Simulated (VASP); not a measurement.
These are modified Becke-Johnson potential (mBJ) with spin-orbit coupling, VASP's PBE PAW potentials (set 64) (plane waves; VASP) values and carry that method's errors.

The input files of a VASP run:

File POSCAR:
```
InP
1
    4.2104257010     0.0000000000     0.0000000000
    0.0000000000     4.2104257010     0.0000000000
    0.0000000000     0.0000000000     5.7817811564
In P
2 2
Direct
  0.0000000000   0.0000000000   0.0000000000
  0.5000000000   0.5000000000   0.5000000000
  0.5000000000   0.0000000000   0.2500000000
  0.0000000000   0.5000000000   0.7500000000
```

**KPOINTS**
```
Automatic mesh
0
Gamma
5 5 4
0 0 0
```

File KPOINTS_OPT:
```
k-points along high-symmetry lines
15
Line-mode
Reciprocal
  0.000000   0.000000   0.000000 ! GAMMA
  0.500000   0.500000   0.000000 ! S

  0.000000   0.000000   0.000000 ! GAMMA
  0.000000   0.000000   0.500000 ! Z

  0.000000   0.000000   0.000000 ! GAMMA
  0.500000   0.000000   0.000000 ! X

  0.000000   0.000000   0.000000 ! GAMMA
  0.000000   0.500000   0.000000 ! Y

  0.000000   0.000000   0.000000 ! GAMMA
  0.500000   0.000000   0.500000 ! U

  0.000000   0.000000   0.000000 ! GAMMA
  0.000000   0.500000   0.500000 ! T

  0.500000   0.500000   0.000000 ! S
  0.500000   0.500000   0.500000 ! R

  0.000000   0.000000   0.500000 ! Z
  0.500000   0.500000   0.500000 ! R
```

**INCAR**
```
SYSTEM = InP
PREC = Accurate
ENCUT = 400
EDIFF = 1E-6
NELM = 200
ALGO = Normal
LREAL = .FALSE.
LASPH = .TRUE.
ISMEAR = 0
SIGMA = 0.05
METAGGA = MBJ
LMIXTAU = .TRUE.
LMAXMIX = 4
LWAVE = .FALSE.
LCHARG = .FALSE.
LORBIT = 11
ISIF = 0
LSORBIT = .TRUE.
MAGMOM = 0 0 0 0 0 0 0 0 0 0 0 0
GGA_COMPAT = .FALSE.
```

POTCAR, in this order: In_d P (PBE.64 set). Program: vasp_ncl.

The resulting files:

**OSZICAR**
```
       N       E                     dE             d eps       ncg     rms          rms(c)
DAV:   1     0.951713335235E+03    0.95171E+03   -0.13740E+04  1848   0.154E+03
DAV:   2     0.654523008851E+03   -0.29719E+03   -0.29087E+03  1872   0.417E+02
DAV:   3     0.615582671896E+03   -0.38940E+02   -0.38130E+02  2168   0.180E+02
DAV:   4     0.613417154252E+03   -0.21655E+01   -0.21563E+01  2264   0.419E+01
DAV:   5     0.613298664113E+03   -0.11849E+00   -0.11846E+00  3448   0.814E+00    0.155E+01
DAV:   6     0.613514341957E+03    0.21568E+00   -0.23804E+01  2080   0.506E+01    0.940E+00
DAV:   7     0.610189479410E+03   -0.33249E+01   -0.84515E+01  2276   0.712E+01    0.780E+00
DAV:   8     0.613499693007E+03    0.33102E+01   -0.68072E+00  1872   0.242E+01    0.470E+00
DAV:   9     0.614157763331E+03    0.65807E+00   -0.85534E-01  2032   0.685E+00    0.494E+00
DAV:  10     0.616250583580E+03    0.20928E+01   -0.35163E+00  2044   0.119E+01    0.297E+00
DAV:  11     0.616384703460E+03    0.13412E+00   -0.93698E-01  1924   0.522E+00    0.354E+00
DAV:  12     0.616021295882E+03   -0.36341E+00   -0.43802E-01  1972   0.369E+00    0.552E+00
DAV:  13     0.616805462452E+03    0.78417E+00   -0.26221E-01  1904   0.307E+00    0.146E+00
DAV:  14     0.616975990221E+03    0.17053E+00   -0.17965E-01  2060   0.268E+00    0.998E-01
DAV:  15     0.617042828785E+03    0.66839E-01   -0.39166E-02  2244   0.108E+00    0.902E-01
DAV:  16     0.616989852933E+03   -0.52976E-01   -0.94605E-03  2032   0.898E-01    0.933E-01
DAV:  17     0.616995893015E+03    0.60401E-02   -0.19642E-02  1900   0.114E+00    0.564E-01
DAV:  18     0.616985507566E+03   -0.10385E-01   -0.26173E-02  1984   0.946E-01    0.556E-01
DAV:  19     0.617032636209E+03    0.47129E-01   -0.55687E-03  2100   0.785E-01    0.298E-01
DAV:  20     0.617017637175E+03   -0.14999E-01   -0.39145E-03  2012   0.476E-01    0.240E-01
DAV:  21     0.617026286055E+03    0.86489E-02   -0.58045E-04  1932   0.200E-01    0.130E-01
DAV:  22     0.617031254283E+03    0.49682E-02   -0.24979E-04  2260   0.919E-02    0.155E-01
DAV:  23     0.617037229056E+03    0.59748E-02   -0.38665E-05  2004   0.437E-02    0.138E-01
DAV:  24     0.617057170681E+03    0.19942E-01   -0.18011E-04  1904   0.799E-02    0.751E-02
DAV:  25     0.617081097645E+03    0.23927E-01   -0.33324E-04  2116   0.122E-01    0.716E-02
DAV:  26     0.617073096946E+03   -0.80007E-02   -0.16156E-04  1916   0.121E-01    0.541E-02
DAV:  27     0.617072646952E+03   -0.44999E-03   -0.33631E-05  1932   0.358E-02    0.424E-02
DAV:  28     0.617077007726E+03    0.43608E-02   -0.50198E-05  2120   0.690E-02    0.196E-02
DAV:  29     0.617077135328E+03    0.12760E-03   -0.12498E-05  2076   0.358E-02    0.187E-02
DAV:  30     0.617078535870E+03    0.14005E-02   -0.16694E-06  1500   0.118E-02    0.878E-03
DAV:  31     0.617078843613E+03    0.30774E-03   -0.20336E-06  1604   0.101E-02    0.774E-03
DAV:  32     0.617079262209E+03    0.41860E-03   -0.52738E-07  1020   0.925E-03    0.557E-03
DAV:  33     0.617079759851E+03    0.49764E-03   -0.13863E-07   988   0.667E-03    0.348E-03
DAV:  34     0.617080139740E+03    0.37989E-03   -0.75060E-08   972   0.253E-03    0.214E-03
DAV:  35     0.617080350333E+03    0.21059E-03   -0.57945E-08   972   0.239E-03    0.147E-03
DAV:  36     0.617080455082E+03    0.10475E-03   -0.30691E-08   972   0.180E-03    0.121E-03
DAV:  37     0.617080448043E+03   -0.70383E-05   -0.13031E-08   972   0.109E-03    0.132E-03
DAV:  38     0.617080673413E+03    0.22537E-03   -0.56742E-08   972   0.196E-03    0.632E-04
DAV:  39     0.617080721006E+03    0.47593E-04   -0.24569E-08   972   0.997E-04    0.842E-04
DAV:  40     0.617080759072E+03    0.38066E-04   -0.53954E-09   972   0.878E-04    0.761E-04
DAV:  41     0.617080729699E+03   -0.29373E-04   -0.20937E-09   972   0.454E-04    0.975E-04
DAV:  42     0.617080747755E+03    0.18057E-04   -0.14805E-09   960   0.349E-04    0.945E-04
DAV:  43     0.617080749434E+03    0.16787E-05   -0.85302E-10   948   0.339E-04    0.982E-04
DAV:  44     0.617080785405E+03    0.35971E-04   -0.79870E-10   948   0.257E-04    0.865E-04
DAV:  45     0.617080792339E+03    0.69338E-05   -0.61899E-10   948   0.250E-04    0.837E-04
DAV:  46     0.617080797552E+03    0.52139E-05   -0.98595E-10   936   0.237E-04    0.728E-04
DAV:  47     0.617080833416E+03    0.35864E-04   -0.85172E-10   936   0.266E-04    0.528E-04
DAV:  48     0.617080840155E+03    0.67386E-05   -0.11017E-09   936   0.345E-04    0.519E-04
DAV:  49     0.617080869069E+03    0.28914E-04   -0.50574E-10   936   0.324E-04    0.366E-04
DAV:  50     0.617080905755E+03    0.36686E-04   -0.41648E-10   936   0.192E-04    0.152E-04
DAV:  51     0.617080919822E+03    0.14066E-04   -0.34076E-10   936   0.140E-04    0.127E-04
DAV:  52     0.617080936863E+03    0.17042E-04   -0.14363E-10   936   0.169E-04    0.117E-04
DAV:  53     0.617080936079E+03   -0.78464E-06   -0.73066E-11   936   0.124E-04
   1 F= 0.61708094E+03 E0= 0.61708094E+03  d E =-.120577E-12  mag=    -0.0000     0.0000    -0.0000
       N       E                     dE             ncg
       N       E                     dE             ncg
       N       E                     dE             ncg
       N       E                     dE             ncg
       N       E                     dE             ncg
       N       E                     dE             ncg
```

OUTCAR:
```
------------------------ aborting loop because EDIFF is reached ----------------------------------------
  volume of cell :      102.50
      direct lattice vectors                 reciprocal lattice vectors
     4.210425701  0.000000000  0.000000000     0.237505675  0.000000000  0.000000000
     0.000000000  4.210425701  0.000000000     0.000000000  0.237505675  0.000000000
     0.000000000  0.000000000  5.781781156     0.000000000  0.000000000  0.172957082
  FREE ENERGIE OF THE ION-ELECTRON SYSTEM (eV)
  ---------------------------------------------------
  free  energy   TOTEN  =       617.0809360787 eV

  energy  without entropy=      617.0809360787  energy(sigma->0) =      617.08093608

     CMBJ =    1.0000

     CMBJA=   -0.0120

     CMBJB=    1.0230

     CMBJE=    0.5000

    CMBJ =    1.2217

 total charge

# of ion       s       p       d       tot
------------------------------------------
    1        0.752   0.761   9.919  11.432
    2        0.752   0.761   9.919  11.432
    3        0.998   1.540   0.000   2.539
    4        0.998   1.540   0.000   2.539
--------------------------------------------------
tot          3.500   4.604  19.839  27.943

 magnetization (x)

# of ion       s       p       d       tot
------------------------------------------
    1       -0.000   0.000  -0.000  -0.000
    2        0.000   0.000  -0.000  -0.000
    3        0.000  -0.000   0.000  -0.000
    4        0.000  -0.000   0.000  -0.000
--------------------------------------------------
tot         -0.000  -0.000  -0.000  -0.000

 magnetization (y)

# of ion       s       p       d       tot
------------------------------------------
    1        0.000   0.000   0.000   0.000
    2       -0.000   0.000  -0.000   0.000
    3        0.000  -0.000   0.000  -0.000
    4        0.000  -0.000   0.000  -0.000
--------------------------------------------------
tot          0.000   0.000  -0.000   0.000

 magnetization (z)

# of ion       s       p       d       tot
------------------------------------------
    1        0.000   0.000   0.000   0.000
    2       -0.000   0.000  -0.000  -0.000
    3       -0.000  -0.000   0.000  -0.000
    4       -0.000   0.000   0.000   0.000
--------------------------------------------------
tot         -0.000   0.000  -0.000  -0.000

 Ion:    1  E_soc:     -0.0652269

 Ion:    2  E_soc:     -0.0652269

 Ion:    3  E_soc:     -0.0010428

 Ion:    4  E_soc:     -0.0010428
```
(Selected blocks of OUTCAR.)

File OUTCAR:
```
 val. band max:        4.9929231871   @ k =   0.0000   0.0000   0.0000

 cond. band min:       6.4619997429   @ k =   0.0000   0.0000   0.0000


 Fermi energy:         5.2251580887

 k-point     1 :       0.0000    0.0000    0.0000
  band No.  band energies     occupation
      1     -10.0509      1.00000
      2     -10.0509      1.00000
      3     -10.0107      1.00000
      4     -10.0107      1.00000
      5     -10.0009      1.00000
      6     -10.0009      1.00000
      7      -9.9685      1.00000
      8      -9.9685      1.00000
      9      -9.2361      1.00000
     10      -9.2361      1.00000
     11      -9.2195      1.00000
     12      -9.2195      1.00000
     13      -9.1053      1.00000
     14      -9.1053      1.00000
     15      -9.1019      1.00000
     16      -9.1019      1.00000
     17      -9.0944      1.00000
     18      -9.0944      1.00000
     19      -9.0649      1.00000
     20      -9.0649      1.00000
     21      -6.2808      1.00000
     22      -6.2808      1.00000
     23      -4.0210      1.00000
     24      -4.0210      1.00000
     25      -0.2759      1.00000
     26      -0.2759      1.00000
     27       2.6392      1.00000
     28       2.6392      1.00000
     29       2.7230      1.00000
     30       2.7230      1.00000
     31       4.8089      1.00000
     32       4.8089      1.00000
     33       4.8775      1.00000
     34       4.8775      1.00000
     35       4.9929      1.00000
     36       4.9929      1.00000
     37       6.4620      0.00000
     38       6.4620      0.00000
     39       7.3287      0.00000
     40       7.3287      0.00000
     41       7.7015      0.00000
     42       7.7015      0.00000
     43       9.3513      0.00000
     44       9.3513      0.00000

 k-point     2 :       0.2000    0.0000    0.0000
  band No.  band energies     occupation
      1     -10.0701      1.00000
      2     -10.0263      1.00000
      3     -10.0168      1.00000
      4     -10.0140      1.00000
...
```

mBJ is a potential without an energy functional, so only the levels count.

The compound is InP in the zinc blende structure. This cell is a film held at an in-plane strain of +1 % and +1 %.
